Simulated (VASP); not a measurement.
Data:

```yaml
crystal:
  lattice:
    - [4.74132, 0.00000, 0.00000]
    - [0.00000, 4.74132, 0.00000]
    - [0.00000, 0.00000, 35.35489]
  atoms:
    - { symbol: K, position: [0.00000, 0.50000, 0.26409] }
    - { symbol: K, position: [0.50000, 0.00000, 0.35747] }
    - { symbol: K, position: [0.00000, 0.50000, 0.45258] }
    - { symbol: K, position: [0.50000, 0.00000, 0.54742] }
    - { symbol: K, position: [0.00000, 0.50000, 0.64253] }
    - { symbol: K, position: [0.50000, 0.00000, 0.73591] }
    - { symbol: Br, position: [0.00000, 0.50000, 0.35759] }
    - { symbol: Br, position: [0.50000, 0.00000, 0.26211] }
    - { symbol: Br, position: [0.00000, 0.50000, 0.54740] }
    - { symbol: Br, position: [0.50000, 0.00000, 0.45260] }
    - { symbol: Br, position: [0.00000, 0.50000, 0.73789] }
    - { symbol: Br, position: [0.50000, 0.00000, 0.64241] }
```

The numbers are results of PBE GGA, VASP's PBE PAW potentials (set 64) (plane waves; VASP 6.6.1), not measurements. Settings: PREC = Normal, 400 eV cut-off, 4×4×1 Γ-centred mesh, Gaussian smearing of 0.050 eV, potentials K_sv Br.

Question: Estimate the energy per atom (σ→0), band gap (on the k-mesh) with the smallest direct gap where there is one.

Answer: 
The band gap (on the k-mesh) comes out as 4.29 eV, the smallest direct gap (on the k-mesh) comes out as 4.29 eV and the energy per atom (σ→0) comes out as -3.087 eV/atom.

The absolute energy has meaning only against runs of the same code, potentials and settings.

The cell is a thin slab with vacuum, built from KBr (rock salt): (100) face.
